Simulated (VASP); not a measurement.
Computed with PBE GGA, VASP's PBE PAW potentials (set 64) (plane waves; VASP).

Input for VASP

POSCAR:
```
WSe2
1.0
  3.3199438090   0.0000000000   0.0000000000
 -1.6599719045   2.8751561569   0.0000000000
  0.0000000000   0.0000000000  19.6621773616
W Se
1 2
Direct
  0.6666670000   0.3333330000   0.5000000000
  0.3333330000   0.6666670000   0.4145449526
  0.3333330000   0.6666670000   0.5854550474
```

**INCAR**
```
SYSTEM=WSe2
PREC=Accurate; ENCUT=400; LREAL=.False.
LASPH=.True.
EDIFF=1E-6; NELM=100; ALGO=Normal
LMAXMIX=6
ISMEAR=0; SIGMA=0.05
GGA=PE
LWAVE=.True.; LCHARG=.False.
```

File KPOINTS:
```
Automatic
0
Gamma
6 6 1
0 0 0
```

POTCAR, in this order: W_sv Se (PBE.64 set). Program: vasp_std.

The run wrote:

OSZICAR:
```
       N       E                     dE             d eps       ncg     rms          rms(c)
DAV:   1     0.163511947654E+03    0.16351E+03   -0.12549E+04   294   0.101E+03
DAV:   2    -0.941234868307E+01   -0.17292E+03   -0.17114E+03   315   0.246E+02
DAV:   3    -0.224339226587E+02   -0.13022E+02   -0.12985E+02   338   0.678E+01
DAV:   4    -0.226389585714E+02   -0.20504E+00   -0.20432E+00   315   0.946E+00
DAV:   5    -0.226436825167E+02   -0.47239E-02   -0.47136E-02   316   0.140E+00    0.203E+01
DAV:   6    -0.218431627280E+02    0.80052E+00   -0.64537E+00   283   0.170E+01    0.693E+00
DAV:   7    -0.217247848153E+02    0.11838E+00   -0.26608E+00   273   0.849E+00    0.412E+00
DAV:   8    -0.216227560582E+02    0.10203E+00   -0.52767E-01   289   0.485E+00    0.650E-01
DAV:   9    -0.216215014217E+02    0.12546E-02   -0.25968E-02   285   0.103E+00    0.461E-01
DAV:  10    -0.216203936449E+02    0.11078E-02   -0.41347E-03   307   0.497E-01    0.818E-02
DAV:  11    -0.216200966645E+02    0.29698E-03   -0.60326E-04   295   0.163E-01    0.620E-02
DAV:  12    -0.216200589879E+02    0.37677E-04   -0.20511E-04   307   0.683E-02    0.163E-02
DAV:  13    -0.216201748884E+02   -0.11590E-03   -0.86915E-05   300   0.402E-02    0.222E-02
DAV:  14    -0.216203414372E+02   -0.16655E-03   -0.45378E-05   287   0.268E-02    0.886E-03
DAV:  15    -0.216203908848E+02   -0.49448E-04   -0.43964E-06   253   0.109E-02    0.324E-03
DAV:  16    -0.216204264139E+02   -0.35529E-04   -0.38603E-06   258   0.629E-03    0.392E-03
DAV:  17    -0.216204398421E+02   -0.13428E-04   -0.24670E-06   225   0.408E-03    0.825E-04
DAV:  18    -0.216204476523E+02   -0.78102E-05   -0.25148E-07   177   0.248E-03    0.602E-04
DAV:  19    -0.216204616461E+02   -0.13994E-04   -0.95922E-07   224   0.222E-03    0.107E-03
DAV:  20    -0.216204650365E+02   -0.33904E-05   -0.14404E-07   191   0.125E-03    0.326E-04
DAV:  21    -0.216204666651E+02   -0.16286E-05   -0.84118E-08   191   0.626E-04    0.107E-04
DAV:  22    -0.216204669642E+02   -0.29911E-06   -0.98992E-09   133   0.237E-04
   1 F= -.21620467E+02 E0= -.21620467E+02  d E =-.273819E-34
```

OUTCAR:
```
------------------------ aborting loop because EDIFF is reached ----------------------------------------
  FORCE on cell =-STRESS in cart. coord.  units (eV):
  Direction    XX          YY          ZZ          XY          YZ          ZX
  --------------------------------------------------------------------------------------
  Total        0.0550589      0.0550589      0.0304559      0.0000000      0.0000000      0.0000000
  in kB        0.4700178      0.4700180      0.2599912      0.0000000      0.0000000      0.0000000
  external PRESSURE =       0.4000090 kB  Pullay stress =       0.0000000 kB
  volume of cell :      187.68
      direct lattice vectors                 reciprocal lattice vectors
     3.319943809  0.000000000  0.000000000     0.301209917  0.173903598  0.000000000
    -1.659971905  2.875156157  0.000000000     0.000000000  0.347807196  0.000000000
     0.000000000  0.000000000 19.662177362     0.000000000  0.000000000  0.050859067
 POSITION                                       TOTAL-FORCE (eV/Angst)
 -----------------------------------------------------------------------------------
      1.65997      0.95838      9.83109        -0.000000      0.000000      0.000000
     -0.00000      1.91677      8.15086         0.000000      0.000000     -0.016168
     -0.00000      1.91677     11.51132         0.000000      0.000000      0.016168
 -----------------------------------------------------------------------------------
    total drift:                               -0.000799      0.000455      0.000000
  FREE ENERGIE OF THE ION-ELECTRON SYSTEM (eV)
  ---------------------------------------------------
  free  energy   TOTEN  =       -21.6204669642 eV

  energy  without entropy=      -21.6204669642  energy(sigma->0) =      -21.62046696
```
(Selected blocks of OUTCAR.)

The cell holds a wide vacuum, so values per volume refer to the whole cell.

The cell is a sheet with vacuum, built from a generated structure.
